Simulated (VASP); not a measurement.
Method: PBEsol GGA, VASP's PBE PAW potentials (set 64) (plane waves; VASP).

VASP ran on this input.

### KPOINTS
```
Automatic mesh
0
Gamma
8 8 8
0 0 0
```

INCAR:
```
LASPH = .TRUE.   ! aspherical one-centre terms
NSW = 40   ! most ionic steps
SYSTEM = Sr
PREC = Accurate
LMAXMIX = 4   ! l cut-off of mixed one-centre charges
LREAL = .FALSE.
EDIFFG = -0.01
NELM = 100
PSTRESS = 100   ! kbar
SIGMA = 0.05   ! width (eV)
EDIFF = 1E-7   ! SCF stop (eV)
IBRION = 2   ! conjugate gradients
ENCUT = 480   ! plane-wave cut-off (eV)
GGA = PS   ! PBEsol
LCHARG = .FALSE.
ISIF = 3   ! ions, shape and volume
LWAVE = .FALSE.
ISMEAR = 0
ALGO = Normal
```

POSCAR:
```
Sr
1
    0.0000000000     2.9547327825     2.9547327825
    2.9547327825     0.0000000000     2.9547327825
    2.9547327825     2.9547327825    -0.0000000000
Sr
1
Direct
  0.0000000000   0.0000000000   0.0000000000
```

POTCAR, in this order: Sr_sv (PBE.64 set). Program: vasp_std.

Energy and stress use the plane-wave basis of the starting cell.

Task: What does the run give for the energy per atom (σ→0), volume per atom, band gap (on the k-mesh)?

Result: 
| Quantity | Value |
|---|---|
| energy per atom (σ→0) | -1.419 eV/atom |
| band gap (on the k-mesh) | none (metal, semimetal or under 0.01 eV) |
| volume per atom | 34.15 Å³/atom |

**OSZICAR**
```
...
DAV:   3    -0.142019700265E+01    0.12069E-02   -0.62266E-03   772   0.521E-01    0.188E-01
DAV:   4    -0.142038493016E+01   -0.18793E-03   -0.11741E-04   772   0.938E-02    0.915E-02
DAV:   5    -0.142049625178E+01   -0.11132E-03   -0.47555E-04   772   0.140E-01    0.161E-02
DAV:   6    -0.142049531825E+01    0.93354E-06   -0.29308E-06   761   0.108E-02    0.792E-03
DAV:   7    -0.142049451699E+01    0.80126E-06   -0.73938E-07   650   0.104E-02    0.176E-03
DAV:   8    -0.142049481440E+01   -0.29741E-06   -0.16083E-07   443   0.376E-03    0.487E-04
DAV:   9    -0.142049477575E+01    0.38646E-07   -0.13210E-08   263   0.109E-03
   4 F= 0.71083979E+00 E0= 0.71216108E+00  d E =-.662928E+00
```

The compound is Sr in the fcc structure. This run relaxes it under an external pressure of 10 GPa, where real Sr is bcc, so the result is for compressed fcc Sr and not the stable phase. F and E0 in the log's last line include the pressure–volume term; the energy in the table doesn't. Symmetry was kept, so distortions that lower it aren't found.
